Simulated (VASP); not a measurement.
Data:

```
CELL_PARAMETERS angstrom
     -2.75795     2.75795     5.07230
      2.75795    -2.75795     5.07230
      2.75795     2.75795    -5.07230
ATOMIC_POSITIONS crystal
  Al 0.50000 0.50000 0.00000
  Al 0.25000 0.75000 0.50000
  Cd 0.00000 0.00000 0.00000
  S  0.40600 0.86473 0.99757
  S  0.86716 0.40843 0.00243
  S  0.13527 0.13284 0.54127
  S  0.59157 0.59400 0.45873
```

All values below come from PBEsol GGA, VASP's PBE PAW potentials (set 64) (plane waves; VASP 6.6.1). Settings: 400 eV cut-off, 7×7×7 Γ-centred mesh, Gaussian smearing of 0.010 eV, potentials Al Cd S.

Estimate the energy per atom (σ→0).

The energy per atom (σ→0) comes out as -4.806 eV/atom.

The absolute energy has meaning only against runs of the same code, potentials and settings.

The compound is Al2CdS4 in the sg82 structure. It was relaxed first.
